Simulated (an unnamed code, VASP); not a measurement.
# SiC: VASP beside the unnamed code, part 2 of 2

Aim: how closely do two programs agree when they are given the same cell, functional and k mesh? The cell is taken from a series of runs on this material, whose earlier steps may have relaxed, scaled, displaced or heated it; both programs get it as it stands.

VASP 6.6.1 and the unnamed code.

So far: Set-up; VASP: single point, PBE0.

## (3) the unnamed code: single point, PBE0

Level of this step: the unnamed code beside VASP: Kohn-Sham DFT, plane waves, PBE0 (unnamed code).

The unnamed code runs on its default PAW (the set named soft_2) files.

The same cell, functional and mesh now go to the unnamed code, which takes its cutoff from its data sets.

File input.yaml:

```yaml
crystal:
  lattice:
    - [3.0965798456, 0.0, 0.0]
    - [-1.5482899228, 2.6817168112, 0.0]
    - [0.0, 0.0, 23.2]
  atoms:
    - { symbol: Si, position: [0.3333333333, 0.6666666667, 0.4999996192] }
    - { symbol: C, position: [0.6666666667, 0.3333333333, 0.5000003808] }
  periodic: [true, true, false]
kpoints:
  mp_grid: { grid: [9, 9, 1] }
  band_path:
    path: [[0.0, 0.0, 0.0], [0.5, 0.0, 0.0], [0.3333333333, 0.3333333333, 0.0]]
    npoints: 1
hamiltonian:
  xc: pbe0
scf:
  occupations: { method: fixed }
  n_extra_bands: 4
output:
  eigenvalues: true
  write_density: true
  write_potential: true
  elf: true
  volumetric_format: npy
```

Run with:

```bash
$ dft run input.yaml --threads 3 --pin off --max-ram 64512MiB --backend cuda --devices 1 --max-vram 24GiB --events-out ev --progress --plain --runs-dir out
```

Numbers of over 12 decimals in the logs are rounded to 6 here.

The program printed:

```text
Warning: the atoms were moved onto the symmetric positions of the space group found under crystal.symmetry.tolerance 1.0e-5 (fractional; no operation is sought that the atoms, as they stand in a round, miss by more than twice it, and no atom is moved by as much as it), and the run uses the moved positions. Before a round's move an operation carried an atom to 1.77e-5 Å from where it should land, the largest such dist [...]
scf.n_extra_bands = 4 over 4 filled bands (N_el = 8.0): the run solves 8 bands
GPUs: using 1 of 1 available (devices: 1).
Engine: dft, x86_64-unknown-linux-gnu
Pseudopotentials: kind: paw
Pseudopotential: Si, paw, valence charge 4, recommended cutoff 420 eV (normal), Si.paw
Pseudopotential: C, paw, valence charge 4, recommended cutoff 420 eV (normal), C.paw
Functional definition: PBE0
  parameter a = 0.25
  parameter kappa = 0.804
  parameter beta = 0.066725
  exchange = (1 - a)*pbe_x(kappa = kappa, mu = beta*pi^2/3) + a*exact_x
  correlation = pbe_c(beta = beta)
davidson cushion auto → on  (no smearing: the cushion is to keep the highest requested band from converging to the state above it; pin scf.eigensolver.cushion to override)
device memory: the entry about to start is reckoned to put 1.1 GiB on a device that reports 61.4 GiB free (of which the cap on the GPU budget leaves the run 24.0 GiB)
GPU FFT provider: cuFFT
GPU libraries: cuBLAS 13.8.2, cuFFT 12.4.0, cuSOLVER 12.3.4
Crystal: 2 atoms, lattice volume = 192.656 Å³
Basis set: ecut = 420 eV, 3737 PW (Γ)
Bands: 8, of which v1, the nominal top of the filled ones, is band 4 counted from 1 (3 counted from 0)
Symmetry: 12 space group operations
Space group: P-6m2 (ITA 187), of the structure as read, at distance tolerance 5.8e-5 Å
k-points: 12 of 81 (time reversal used)
Non-local potential: Si, projectors of the file, l = 0: 2, l = 1: 2, l = 2: 2
Non-local potential: C, projectors of the file, l = 0: 2, l = 1: 2, l = 2: 1
PAW form: soft (Blöchl's): semilocal exchange-correlation on the pseudo side does not see the compensation charge
PAW frozen core: Si, regenerated for the run's functional, and the local potential with it (the file was generated under x = pbe(κ = 0.804, μ = 0.219515), c = pbe(β = 0.066725))
PAW frozen core: C, regenerated for the run's functional, and the local potential with it (the file was generated under x = pbe(κ = 0.804, μ = 0.219515), c = pbe(β = 0.066725))
PAW one-centre angular grid: Si, 110 points (default); XC on 64 Gauss nodes
PAW one-centre angular grid: C, 110 points (default); XC on 64 Gauss nodes
Initial density: superposition of atomic densities (neutral atoms: chi_scale 0, normalization atom), corrected by the library's trained network
Initial wavefunctions: pseudopotential atomic-orbital guess
GPU buffer pool allocated for 92160 grid points (all kernels)
GPU transforms: local potential and band sums: pruned to the plane-wave sphere, on 24×24×160
Functional: x = pbe(κ = 0.804, μ = 0.219515), c = pbe(β = 0.066725), warm-up for x = 0.75 pbe(κ = 0.804, μ = 0.219515) + 0.25 exact, c = pbe(β = 0.066725)
SCF iter   1: F=—  HF=-886.146386 eV  |F-HF|=—  |Δ(HF+E_count)|=         —  Δρ=1.04e-3  dr2=2.28e-3  ethr=1.77e-3  ⟨swp⟩=14.2  Hψ=745  notcnv=1
preconditioner: auto → none  [insulator: Δε(μ)=2.560 eV  Ē_g=11.374 eV  n_scr=10 (ndim 8)  ℏωp=7.6 eV  f_vac=0.786]
SCF iter   2: F=-886.148197 eV  HF=-886.147761 eV  |F-HF|=4.36e-4  |Δ(HF+E_count)|=   1.37e-3  Δρ=5.45e-4  dr2=4.34e-4  ethr=2.85e-5  ⟨swp⟩=5.6  Hψ=389  notcnv=0  defer=12
SCF 1 stopped early in 2 iterations: F = -886.148197 eV  dr2 = 4.34e-4
  greatest PAW one-centre occupation: 0.652 electrons in one spin orbital (limit 2), on the C atom at site 1 (counted from 0), in its partial waves of l = 0
device memory: the entry about to start is reckoned to put 1.9 GiB on a device that reports 61.3 GiB free (of which the cap on the GPU budget leaves the run 24.0 GiB)
GPU FFT provider: cuFFT
GPU libraries: cuBLAS 13.8.2, cuFFT 12.4.0, cuSOLVER 12.3.4
Initial density: handed on by an earlier stage of this run
Initial wavefunctions: those handed on with the density
GPU buffer pool allocated for 92160 grid points (all kernels)
GPU transforms: local potential and band sums: pruned to the plane-wave sphere, on 24×24×160
Functional: x = 0.75 pbe(κ = 0.804, μ = 0.219515) + 0.25 exact, c = pbe(β = 0.066725)
Exchange kernel: α = 0.2500, full range, Wigner–Seitz truncation, v(0) = 21483.5191 eV·Å³, q-mesh 9×9×1, nearest image of the exchange supercell L = 23.20 Å, pair-density grid 15×15×108, without the augmentation charges, whose exchange is taken in its separable form by FFT convolution over the k-point mesh (sized by the pseudopotential files, 18×18×160 at the most), smooth part of the exact exchange by density-matrix convolution in up to 4.70 GiB of GPU memory as planned if the GPU has room (build and FFT work areas not counted)
Frozen-core exchange: fock
SCF iter   1: F=—  HF=-886.874375 eV  |F-HF|=—  |Δ(HF+E_count)|=         —  Δρ=2.09e-3  dr2=6.78e-3  ethr=5.42e-5  ⟨swp⟩=9.8  Hψ=593  notcnv=0
preconditioner: auto → none  [insulator: Δε(μ)=4.061 eV  Ē_g=13.542 eV  n_scr=10 (ndim 8)  ℏωp=7.6 eV  f_vac=0.785]
SCF iter   2: F=—  HF=-886.872408 eV  |F-HF|=—  |Δ(HF+E_count)|=   1.97e-3  Δρ=9.68e-4  dr2=1.84e-3  ethr=5.42e-5  ⟨swp⟩=3.2  Hψ=264  notcnv=0
SCF iter   3: F=—  HF=-886.876763 eV  |F-HF|=—  |Δ(HF+E_count)|=   4.36e-3  Δρ=4.63e-4  dr2=6.36e-4  ethr=1.30e-5  ⟨swp⟩=4.9  Hψ=359  notcnv=0  defer=8
iter 4 solved again at ethr=5.98e-7 eV; its pass at ethr=6.98e-6 eV (dr2=4.79e-5 eV) is discarded
SCF iter   4: F=—  HF=-886.876610 eV  |F-HF|=—  |Δ(HF+E_count)|=   1.53e-4  Δρ=1.42e-4  dr2=7.78e-5  ethr=5.98e-7  ⟨swp⟩=2.8  Hψ=616  notcnv=0  defer=1
SCF iter   5: F=—  HF=-886.876744 eV  |F-HF|=—  |Δ(HF+E_count)|=   1.34e-4  Δρ=8.23e-5  dr2=1.61e-5  ethr=5.98e-7  ⟨swp⟩=3.9  Hψ=322  notcnv=0  defer=1
SCF iter   6: F=—  HF=-886.876741 eV  |F-HF|=—  |Δ(HF+E_count)|=   2.16e-6  Δρ=2.73e-5  dr2=5.84e-6  ethr=1.39e-7  ⟨swp⟩=3.8  Hψ=276  notcnv=0  defer=4
SCF iter   7: F=-886.876754 eV  HF=-886.876757 eV  |F-HF|=3.17e-6  |Δ(HF+E_count)|=   1.60e-5  Δρ=4.08e-5  dr2=4.61e-6  ethr=1.58e-8  ⟨swp⟩=5.7  Hψ=399  notcnv=0  defer=14
SCF 2 stopped early in 7 iterations: F = -886.876754 eV  dr2 = 4.61e-6
  greatest PAW one-centre occupation: 0.651 electrons in one spin orbital (limit 2), on the C atom at site 1 (counted from 0), in its partial waves of l = 0
hybrid outer 1: dexx = +5.824e-3 eV, tail = 1.23e-5 eV
GPU FFT provider: cuFFT
GPU libraries: cuBLAS 13.8.2, cuFFT 12.4.0, cuSOLVER 12.3.4
GPU buffer pool allocated for 92160 grid points (all kernels)
GPU transforms: local potential and band sums: pruned to the plane-wave sphere, on 24×24×160
Exchange kernel: α = 0.2500, full range, Wigner–Seitz truncation, v(0) = 21483.5191 eV·Å³, q-mesh 9×9×1, nearest image of the exchange supercell L = 23.20 Å, pair-density grid 15×15×108, without the augmentation charges, whose exchange is taken in its separable form by FFT convolution over the k-point mesh (sized by the pseudopotential files, 18×18×160 at the most), smooth part of the exact exchange by density-matrix convolution in up to 4.70 GiB of GPU memory as planned if the GPU has room (build and FFT work areas not counted)
Frozen-core exchange: fock
SCF iter   1: F=—  HF=-886.876756 eV  |F-HF|=—  |Δ(HF+E_count)|=         —  Δρ=1.37e-5  dr2=2.98e-7  ethr=7.66e-7  ⟨swp⟩=2.1  Hψ=241  notcnv=0
preconditioner: auto → none  [insulator: Δε(μ)=4.098 eV  Ē_g=13.553 eV  n_scr=10 (ndim 8)  ℏωp=7.6 eV  f_vac=0.786]
SCF iter   2: F=—  HF=-886.876756 eV  |F-HF|=—  |Δ(HF+E_count)|=   4.15e-7  Δρ=1.24e-5  dr2=3.00e-7  ethr=3.48e-9  ⟨swp⟩=6.1  Hψ=434  notcnv=0  defer=7
SCF iter   3: F=-886.876756 eV  HF=-886.876756 eV  |F-HF|=5.61e-8  |Δ(HF+E_count)|=   2.49e-8  Δρ=6.81e-6  dr2=7.72e-8  ethr=3.48e-9  ⟨swp⟩=3.9  Hψ=286  notcnv=0  defer=15
SCF 3 converged in 3 iterations: F = -886.876756 eV  dr2 = 7.72e-8
hybrid outer 2: dexx = +3.851e-7 eV, tail = 1.60e-7 eV, Δε = 4.16e-3 eV (about 6.61e-4 eV left of the loop's levels)
device memory: the entry about to start is reckoned to put 0.5 GiB on a device that reports 69.9 GiB free (of which the cap on the GPU budget leaves the run 24.0 GiB)
NSCF: frozen V_eff on 3 k-points
WARN: The output density's exchange-correlation potential varies sharply where the density is thin. Do not read a vacuum level from v_tot or v_xc, or from such a field of the output density. On a cell that repeats whose density bears no net charge and no dipole along the vacuum's axis use v_es (v_loc + v_h of the components); under efield.dipole_correction with no amplitude use v_es + v_field, which holds any externa [...]
hybrid SCF converged: 2 outer / 10 inner (+2 warm-up), last move |dexx| = 3.85e-7 eV, tail = 1.60e-7 eV
Stability not checked: this state was not tested for a lower state beside it, because the functional holds exact exchange (a hybrid, or Hartree-Fock), whose exchange loop this test does not read (fock_operator; see scf.lower_state_search)
Free energy (F): -886.876756 eV
Frozen-core exchange: fock
Harris-Foulkes:  -886.876756 eV  (|F-HF|=5.61e-8)
Internal energy: -886.876756 eV  (E = F + TS)
E sigma→0 (E₀):  -886.876756 eV
Fermi energy:    -5.842173 eV
--- Per-component energies (eV) ---
  E_band       = -97.334168
  E_kinetic    = 131.340974
  E_local      = -3742.786866  (includes V_loc(G=0)·N_el)
  E_nonlocal   = 51.372300
  E_hartree    = 1795.327662
  E_xc         = -80.096716
  E_vxc        = -82.626965  (∫ρ·V_xc dr)
  E_exx        = -17.970727  (= α·E_x^exact, valence–valence)
  E_paw        = -617.908471  (= ΣΔE_a)
  E_vpaw       = -9.351976  (= ΣTr[D̂ρ^β])
  E_aug_tail   = 0.000014  (compensation charges beyond the density's cutoff)
  E_ewald      = 1593.918881
  E_core_change = -0.073806  (= ΣΔE_core)
  E_smearing   = -0.000000  (= −TS)
  E_closure    = -0.000000  (closes the sum)
  Σ components = -886.876756   (vs F -886.876756, Δ=1.14e-13)
--- Band table (eV; the first three rows and the last of 12) ---
  k-point 0: bands = ["-21.1580", "-10.1165", "-7.4611", "-7.4611", "-1.3331", "-0.0303", "0.4298", "0.9800"]
  k-point 1: bands = ["-20.9368", "-9.8748", "-8.3825", "-7.7156", "-1.0201", "0.2155", "0.7007", "1.2197"]
  k-point 2: bands = ["-20.2879", "-10.3969", "-9.1633", "-8.2730", "-0.3183", "0.8977", "1.3016", "1.8241"]
  k-point 11: bands = ["-17.3342", "-13.9518", "-12.1952", "-5.8422", "-1.7447", "2.6493", "3.3532", "4.8027"]
  the weakly bound empty levels are not read free of the cell's end (exact_exchange)
```

It took 8.3 s on 1 × NVIDIA H100 80GB HBM3 (shared by up to 3 runs) with 3 threads of AMD EPYC 7R13 (Zen 3), shared host; peak memory 1.4 GiB.

Reading the cycles: dr2 is the Hartree energy of the density residual (eV), the measure of convergence; HF is the Harris–Foulkes estimate of the energy, which meets the free energy F at convergence.

## (4) Differences

Known differences besides the potentials themselves: exact exchange at q = 0 is treated differently, which shows on coarse meshes; VASP keeps PBE cores, the unnamed code makes them for the functional; fixed occupations in the unnamed code, narrow Gaussian smearing in VASP; the unnamed code cuts the interaction across the vacuum, VASP repeats the sheet with a dipole correction (LDIPOL); the cutoff is 420 eV in the unnamed code and 520 eV in VASP; VASP takes a coarser grid for exact exchange (PRECFOCK = Fast). Total energies have different zeros and are not compared.

The two programs side by side:

| quantity | unnamed code | VASP | difference |
| --- | --- | --- | --- |
| gap on the k mesh (eV) | 4.097 | 4.091 | +0.006 |

A gap on the mesh is an upper bound, since the band edges may lie between its points. Where the cell holds vacuum, a pressure given here is an average over it and none of the material.

## (5) Outcome

```yaml
difference_in_gap_on_the_k_mesh_single_point_pbe0: 0.0063 eV
```

What this shows: The difference in gap on the k mesh is 0.0063 eV (single point, PBE0), within the 0.08 eV picked in this series as the mark of a large difference. How closely two codes agree says nothing of how well the functional describes the real material.

[Lines on the potential files, build, host, timing and source positions are cut from VASP's logs without a mark.]

[Logs are printed without paths, hosts, clocks, repeated set-up lines and the standing remarks that a program may print on its own settings, such as how far it seeks lower states.]

[Hosts, paths, dates, database ids (printed as entryN), source tags and the programs' standing remarks are cut or masked in the printed files.]

[VASP runs that did not converge can be left out without a line of their own.]
